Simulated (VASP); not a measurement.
A 71-atom supercell of GaN (wurtzite) holds Ga vacancy in charge state +0. It is relaxed twice, with the total moment held at 1 and at 3 μB. Level of theory: PBE GGA, VASP's PBE PAW potentials (set 64) (plane waves; VASP). Run with PREC = Normal, LREAL = Auto, ISYM = 0, EDIFF = 1E-5, 400 eV cut-off, 1×1×1 Γ-centred mesh, Gaussian smearing of 0.050 eV, potentials Ga N.

The supercell is sampled at Γ alone, which is coarse: total energies, pressure and levels can be off, energies of defects by several tenths of an eV.

Question: Which spin state lies lower, and by how much?

Answer: The state with 3 μB lies lower, by 0.08 eV.

The cell is a supercell with a defect, built from GaN (wurtzite).
